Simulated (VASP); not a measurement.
# Te2Mo (Pmn2_1) in VASP: notebook, part 2 of 3

VASP 6.6.1. The steps go on from the part before.

## 3. Relaxation of cell and atoms, PBE+D3(BJ)

This run uses another cell than the first one, of 24.24 Å³/atom, 0.951 times its volume.

Input file INCAR:

```
SYSTEM = Te2Mo
ALGO = Normal
EDIFF = 1E-7
EDIFFG = -0.005
ENCUT = 600
GGA = PE
IBRION = 2
ISIF = 3
ISMEAR = 0
IVDW = 12
KPAR = 4
LASPH = .True.
LCHARG = .False.
LREAL = .False.
LWAVE = .False.
NELM = 80
NSW = 90
PREC = Accurate
SIGMA = 0.03
```

Input file KPOINTS:

```
k-points
0
Gamma
  8 4 2
  0 0 0
```

Input file POSCAR:

```
Te2Mo                                   
1.0
    3.4658613300      0.0000000000      0.0000000000
    0.0000000000      6.3477178741      0.0000000000
    0.0000000000      0.0000000000     13.2231228403
  Mo              Te            
     4     8
Direct
     0.0000000000000000    0.6056900653863435    0.5006595869160778
     0.5000000000000000    0.3943099346136489    0.0006595869160776
     0.0000000000000000    0.0304314257769707    0.0145873655547870
     0.5000000000000000    0.9695685742230294    0.5145873655547870
     0.0000000000000000    0.8620863144485111    0.6630501197530771
     0.5000000000000000    0.1379136855514891    0.1630501197530771
     0.0000000000000000    0.6411121492506145    0.1143871400481166
     0.5000000000000000    0.3588878507493853    0.6143871400481163
     0.0000000000000000    0.2913944400149179    0.8523158067672860
     0.5000000000000000    0.7086055599850820    0.3523158067672856
     0.0000000000000000    0.2165891824084422    0.4001999809606571
     0.5000000000000000    0.7834108175915577    0.9001999809606572
```

Potentials or basis: VASP PAW PBE potentials, release 64 (Mo_sv, Te).

On the command line:

```bash
cat potpaw_PBE.64/Mo_sv/POTCAR potpaw_PBE.64/Te/POTCAR > POTCAR
mpirun -np 4 vasp_std > vasp.out
```

OUTCAR:

```text
SYSTEM = Te2Mo
   EDIFF = 1E-7
   EDIFFG = -0.005
   ENCUT = 600
   GGA = PE
   IBRION = 2
   ISIF = 3
   ISMEAR = 0
   IVDW = 12
   LASPH = .True.
   LREAL = .False.
   NELM = 80
   NSW = 90
   PREC = Accurate
 IVDW          = 12

 ion  position               nearest neighbor table
   1  0.000  0.606  0.501-   5 2.69  10 2.70  10 2.70   8 2.78   8 2.78  11 2.80   4 2.89   4 2.89

   2  0.500  0.394  0.001-   6 2.69   9 2.70   9 2.70   7 2.78   7 2.78  12 2.80   3 2.89   3 2.89

   3  0.000  0.030  0.015-   6 2.71   6 2.71   9 2.71  12 2.78  12 2.78   7 2.80   2 2.89   2 2.89

   4  0.500  0.970  0.515-   5 2.71   5 2.71  10 2.71  11 2.78  11 2.78   8 2.80   1 2.89   1 2.89

   5  0.000  0.862  0.663-   1 2.69   4 2.71   4 2.71  12 3.62  12 3.62   8 3.66   8 3.66
   6  0.500  0.138  0.163-   2 2.69   3 2.71   3 2.71  11 3.62  11 3.62   7 3.66   7 3.66
   7  0.000  0.641  0.114-   2 2.78   2 2.78   3 2.80  12 3.44  12 3.44  10 3.62  10 3.62   6 3.66
                             6 3.66
   8  0.500  0.359  0.614-   1 2.78   1 2.78   4 2.80  11 3.44  11 3.44   9 3.62   9 3.62   5 3.66
                             5 3.66
   9  0.000  0.291  0.852-   2 2.70   2 2.70   3 2.71   8 3.62   8 3.62  12 3.63  12 3.63
  10  0.500  0.709  0.352-   1 2.70   1 2.70   4 2.71   7 3.62   7 3.62  11 3.63  11 3.63
  11  0.000  0.217  0.400-   4 2.78   4 2.78   1 2.80   8 3.44   8 3.44   6 3.62   6 3.62  10 3.63
                            10 3.63
  12  0.500  0.783  0.900-   3 2.78   3 2.78   2 2.80   7 3.44   7 3.44   5 3.62   5 3.62   9 3.63
                             9 3.63

  LATTYP: Found a simple orthorhombic cell.
 ALAT       =     3.4658613300
 B/A-ratio  =     1.8314979365
 C/A-ratio  =     3.8152486731

  Lattice vectors:

 A1 = (   3.4658613300,   0.0000000000,   0.0000000000)
 A2 = (   0.0000000000,   6.3477178741,   0.0000000000)
 A3 = (   0.0000000000,   0.0000000000,  13.2231228403)

Analysis of symmetry for initial positions (statically):
=====================================================================
 Subroutine PRICEL returns:
 Original cell was already a primitive cell.

 Routine SETGRP: Setting up the symmetry group for a
 simple orthorhombic supercell.

 Subroutine GETGRP returns: Found  4 space group operations
 (whereof  2 operations were pure point group operations)
 out of a pool of  8 trial point group operations.

The static configuration has the point symmetry C_1h.
[... 145 lines left out ...]
   PSTRESS=    0.0 pullay stress
   NELECT =     104.0000    total number of electrons
   NUPDOWN=      -1.0000    fix difference up-down
   EMIN   =  10.00;   EMAX   =-10.00  energy-range for DOS
   EFERMI =   0.00;   METHOD = LEGACY
   ISMEAR =     0;   SIGMA  =   0.03  broadening in eV -4-tet -1-fermi 0-gaus
   EFERMI_NEDOS =   21; number of points for ismear=-14 and -15
   IALGO  =     38    algorithm
   IMIX   =      4    mixing-type and parameters
     AMIX     =   0.40;   BMIX     =  1.00
     AMIX_MAG =   1.60;   BMIX_MAG =  1.00
  volume/ion in A,a.u.               =      24.24       163.60
  Fermi-wavevector in a.u.,A,eV,Ry     =   1.161890  2.195654 18.367706  1.349988
  Thomas-Fermi vector in A             =   2.298457
   LORBIT       =      0    0 simple, 1 ext, 2 COOP (PROOUT), +10 PAW based schemes
   GGA     = PE    functional components
   LHFCALC =     F    Hartree Fock is set to
   AEXX    =    0.0000 exact exchange contribution
   IVDW    =    12    specifies the selected vdW correction
   LEPSILON=     F    determine dielectric tensor
   LRPA    =     F    only Hartree local field effects (RPA)
 conjugate gradient relaxation of ions
 non-spin polarized calculation
 Gauss-broadening in eV      SIGMA  =   0.03
  energy-cutoff  :      600.00
  volume of cell :      290.91
 maximum number of plane-waves:      9784
 NGX is ok and might be reduce to    28
   NGX = 13   NGY = 25   NGZ = 53

--------------------------------------- Ionic step        1  -------------------------------------------

 number of electron     103.9999993 magnetization

 Free energy of the ion-electron system (eV)
  ---------------------------------------------------
  ext. energy  EPLUGINS =         0.00000000
  ---------------------------------------------------
  free energy    TOTEN  =       -71.59715021 eV

  energy without entropy =      -71.59553237  energy(sigma->0) =      -71.59634129

------------------------ aborting loop because EDIFF is reached ----------------------------------------

 Edisp (eV)   -6.62831

 E8    (eV) :    -3.0554
[... 191 lines left out ...]
--------------------------------------- Ionic step        5  -------------------------------------------

 number of electron     103.9999993 magnetization

 Free energy of the ion-electron system (eV)
  ---------------------------------------------------
  ext. energy  EPLUGINS =         0.00000000
  ---------------------------------------------------
  free energy    TOTEN  =       -71.59576834 eV

  energy without entropy =      -71.59415421  energy(sigma->0) =      -71.59496127

 E-fermi :   8.9043     XC(G=0): -10.6252

 val. band max:        8.9030046514   @ k =   0.1250   0.0000   0.0000
 cond. band min:       8.9178100996   @ k =   0.1250   0.2500   0.0000
 fundamental gap:      0.0148054482
 Fermi energy:         8.9042751132

 k-point     1 :       0.0000    0.0000    0.0000
  band No.  band energies     occupation
      1     -52.2158      2.00000
      2     -52.2158      2.00000
      3     -52.1574      2.00000
      4     -52.1574      2.00000
      5     -26.4805      2.00000
      6     -26.4805      2.00000
[... 1549 lines left out ...]
     61      11.0589      0.00000
     62      11.0589      0.00000

 [... further k-points ...]

------------------------ aborting loop because EDIFF is reached ----------------------------------------

 Edisp (eV)   -6.62971

 E8    (eV) :    -3.0561
[... 35 lines left out ...]
  FREE ENERGIE OF THE ION-ELECTRON SYSTEM (eV)
  ---------------------------------------------------
  free  energy   TOTEN  =       -78.2254810497 eV

  energy  without entropy=      -78.2238669155  energy(sigma->0) =      -78.22467398

 reached required accuracy - stopping structural energy minimisation
```

It took 6.9 min on 4 MPI ranks of Intel Xeon 6975P-C (Granite Rapids), shared host; peak memory 0.8 GiB.

Results:

| Quantity | Value |
| --- | --- |
| Free energy | -78.2255 eV |
| Relaxed volume | 24.24 Å³/atom |
| Relaxed cell | a = 3.466 Å, b = 6.347 Å, c = 13.221 Å, α = 90.00°, β = 90.00°, γ = 90.00° |
| Space group after relaxing (to 0.05 Å) | Pmn2_1 (No. 31) |
| Energy gained by relaxing | 0.0 meV/atom |
| Ionic steps | 5 |
| Pressure after relaxing | 0.0 GPa |
| Largest force after relaxing | 0.004 eV/Å |
| Band gap on the k mesh | none (metal or under the smearing width) |
| Dispersion energy per atom | -0.552 eV |

Forces on the atoms (eV/Å):
```
Mo   0.000 -0.004 -0.002
Mo   0.000  0.004 -0.002
Mo   0.000  0.000  0.000
Mo   0.000  0.000  0.000
Te   0.000 -0.002  0.002
Te   0.000  0.002  0.002
Te   0.000  0.004  0.002
Te   0.000 -0.004  0.002
Te   0.000  0.000  0.000
Te   0.000  0.000  0.000
Te   0.000  0.000 -0.003
Te   0.000  0.000 -0.003
```

Final structure:
```yaml
crystal:
  lattice:
    - [3.46596, 0.00000, 0.00000]
    - [0.00000, 6.34738, 0.00000]
    - [0.00000, 0.00000, 13.22068]
  atoms:
    - { symbol: Mo, position: [0.00000, 0.60567, 0.50069] }
    - { symbol: Mo, position: [0.50000, 0.39433, 0.00069] }
    - { symbol: Mo, position: [0.00000, 0.03045, 0.01458] }
    - { symbol: Mo, position: [0.50000, 0.96955, 0.51458] }
    - { symbol: Te, position: [0.00000, 0.86204, 0.66304] }
    - { symbol: Te, position: [0.50000, 0.13796, 0.16304] }
    - { symbol: Te, position: [0.00000, 0.64119, 0.11440] }
    - { symbol: Te, position: [0.50000, 0.35881, 0.61440] }
    - { symbol: Te, position: [0.00000, 0.29137, 0.85233] }
    - { symbol: Te, position: [0.50000, 0.70863, 0.35233] }
    - { symbol: Te, position: [0.00000, 0.21660, 0.40018] }
    - { symbol: Te, position: [0.50000, 0.78340, 0.90018] }
```

Caveat: pairwise dispersion overbinds metals, which lowers pressure and volume.

(Part 2 of 3 ends here.)
